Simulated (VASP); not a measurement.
Here is the system:

```
CELL_PARAMETERS angstrom
      5.13572     0.00000     0.00000
      0.00000     5.13572     0.00000
      0.00000     0.00000    19.53065
ATOMIC_POSITIONS crystal
  Cu 0.25000 0.25000 0.36055
  Cu 0.75000 0.25000 0.36055
  Cu 0.25000 0.75000 0.36055
  Cu 0.75000 0.75000 0.36055
  Cu 0.00000 0.00000 0.45352
  Cu 0.50000 0.00000 0.45352
  Cu 0.00000 0.50000 0.45352
  Cu 0.50000 0.50000 0.45352
  Cu 0.25000 0.25000 0.54648
  Cu 0.75000 0.25000 0.54648
  Cu 0.25000 0.75000 0.54648
  Cu 0.75000 0.75000 0.54648
  Cu 0.00000 0.00000 0.63945
  Cu 0.50000 0.00000 0.63945
  Cu 0.00000 0.50000 0.63945
  Cu 0.50000 0.50000 0.63945
  Si 0.00000 0.00000 0.76462
```

Level of theory: PBE GGA, VASP's PBE PAW potentials (set 64) (plane waves; VASP). Run with PREC = Normal, EDIFF = 1E-5, 400 eV cut-off, 5×5×1 Γ-centred mesh, first-order Methfessel-Paxton smearing of 0.10 eV, potentials Cu Si.

Question: The ions are relaxed in the fixed cell, with the starting symmetry kept. What does this cell relax into?

Answer: 
```
CELL_PARAMETERS angstrom
      5.13572     0.00000     0.00000
      0.00000     5.13572     0.00000
      0.00000     0.00000    19.53065
ATOMIC_POSITIONS crystal
  Cu 0.24679 0.24679 0.36424
  Cu 0.75321 0.24679 0.36424
  Cu 0.24679 0.75321 0.36424
  Cu 0.75321 0.75321 0.36424
  Cu 0.00000 0.00000 0.45707
  Cu 0.50000 0.00000 0.45440
  Cu 0.00000 0.50000 0.45440
  Cu 0.50000 0.50000 0.45280
  Cu 0.25741 0.25741 0.54733
  Cu 0.74259 0.25741 0.54733
  Cu 0.25741 0.74259 0.54733
  Cu 0.74259 0.74259 0.54733
  Cu 0.00000 0.00000 0.62417
  Cu 0.50000 0.00000 0.65026
  Cu 0.00000 0.50000 0.65026
  Cu 0.50000 0.50000 0.64216
  Si 0.00000 0.00000 0.73285
```

Question: How much energy does the relaxation gain?

Answer: The energy (σ→0) changes by -38.9 meV/atom, in 19 ionic steps.

```json
[
 {"step": "1", "E(σ→0) (eV)": "-58.1843", "max force (eV/Å)": "2.141", "pressure (GPa)": "-2.46", "volume (Å³)": "515.13"},
 {"step": "2", "E(σ→0) (eV)": "-58.4437", "max force (eV/Å)": "1.564", "pressure (GPa)": "-2.46", "volume (Å³)": "515.13"},
 {"step": "3", "E(σ→0) (eV)": "-58.5510", "max force (eV/Å)": "1.088", "pressure (GPa)": "-2.27", "volume (Å³)": "515.13"},
 {"step": "4", "E(σ→0) (eV)": "-58.5519", "max force (eV/Å)": "0.878", "pressure (GPa)": "-2.30", "volume (Å³)": "515.13"},
 {"step": "5", "E(σ→0) (eV)": "-58.6141", "max force (eV/Å)": "0.770", "pressure (GPa)": "-2.21", "volume (Å³)": "515.13"},
 {"step": "6", "E(σ→0) (eV)": "-58.7332", "max force (eV/Å)": "0.286", "pressure (GPa)": "-1.98", "volume (Å³)": "515.13"},
 {"step": "7", "E(σ→0) (eV)": "-58.5881", "max force (eV/Å)": "1.523", "pressure (GPa)": "-1.19", "volume (Å³)": "515.13"},
 {"step": "8", "E(σ→0) (eV)": "-58.7479", "max force (eV/Å)": "0.421", "pressure (GPa)": "-1.88", "volume (Å³)": "515.13"},
 {"step": "9", "E(σ→0) (eV)": "-58.8021", "max force (eV/Å)": "0.189", "pressure (GPa)": "-2.03", "volume (Å³)": "515.13"},
 {"step": "10", "E(σ→0) (eV)": "-58.8209", "max force (eV/Å)": "0.365", "pressure (GPa)": "-1.93", "volume (Å³)": "515.13"},
 {"step": "11", "E(σ→0) (eV)": "-58.8318", "max force (eV/Å)": "0.272", "pressure (GPa)": "-1.69", "volume (Å³)": "515.13"},
 {"step": "12", "E(σ→0) (eV)": "-58.8319", "max force (eV/Å)": "0.243", "pressure (GPa)": "-1.68", "volume (Å³)": "515.13"},
 {"step": "13", "E(σ→0) (eV)": "-58.8412", "max force (eV/Å)": "0.089", "pressure (GPa)": "-1.62", "volume (Å³)": "515.13"},
 {"step": "14", "E(σ→0) (eV)": "-58.8420", "max force (eV/Å)": "0.059", "pressure (GPa)": "-1.54", "volume (Å³)": "515.13"},
 {"step": "15", "E(σ→0) (eV)": "-58.8439", "max force (eV/Å)": "0.113", "pressure (GPa)": "-1.49", "volume (Å³)": "515.13"},
 {"step": "16", "E(σ→0) (eV)": "-58.8439", "max force (eV/Å)": "0.123", "pressure (GPa)": "-1.49", "volume (Å³)": "515.13"},
 {"step": "17", "E(σ→0) (eV)": "-58.8448", "max force (eV/Å)": "0.047", "pressure (GPa)": "-1.51", "volume (Å³)": "515.13"},
 {"step": "18", "E(σ→0) (eV)": "-58.8448", "max force (eV/Å)": "0.045", "pressure (GPa)": "-1.44", "volume (Å³)": "515.13"},
 {"step": "19", "E(σ→0) (eV)": "-58.8452", "max force (eV/Å)": "0.018", "pressure (GPa)": "-1.44", "volume (Å³)": "515.13"}
]
```

The cell is a thin slab with vacuum, built from Cu (fcc): (100) face, Si adsorbed on top of a Cu atom. Symmetry holds the Si above that atom, so the relaxed structure need not be a minimum or the preferred adsorption site.
